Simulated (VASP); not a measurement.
Consider the following.

```
CELL_PARAMETERS angstrom
      0.00000     3.00465     3.00465
      3.00465     0.00000     3.00465
      3.00465     3.00465     0.00000
ATOMIC_POSITIONS crystal
  Cu 0.00000 0.00000 0.00000
  I  0.25000 0.25000 0.25000
```

Calculation: r2SCAN meta-GGA, VASP's PBE PAW potentials (set 64) (plane waves; VASP 6.6.1). Run with 400 eV cut-off, 14×14×14 Γ-centred mesh, Gaussian smearing of 0.010 eV, potentials Cu I.

Give the direction-averaged independent-particle dielectric function (no local fields, no excitons; a broadening of 0.1 eV leaves a tail below the gap, and fine structure carries the noise of the k-mesh).

```tsv
ħω (eV)	ε₁	ε₂
0.00	5.85	0.00
0.30	5.87	0.01
0.60	5.92	0.03
0.90	6.02	0.04
1.30	6.25	0.08
1.60	6.54	0.20
1.90	6.91	0.38
2.30	6.97	0.77
2.60	7.37	1.15
2.90	7.55	1.42
3.30	7.89	3.10
3.60	7.29	3.93
3.90	7.25	2.92
4.20	8.02	3.73
4.60	8.49	8.53
4.90	3.93	7.90
5.20	3.48	5.42
5.60	3.98	4.30
5.90	5.46	5.34
6.20	4.67	6.31
6.60	3.69	6.03
6.90	2.61	6.93
7.20	3.96	8.37
7.60	-0.68	10.48
```
Below 7 eV, the strongest peaks of ε₂ are at 4.7 eV (height 9.0) and 6.3 eV (height 7.3), but ε₂ is higher still at the upper end of the table (10.48 at 7.60 eV); ε₁(0) averages 5.85, so the electronic refractive index below the gap tends to √5.85 = 2.42.

The compound is CuI in the zinc blende structure. It was relaxed first.
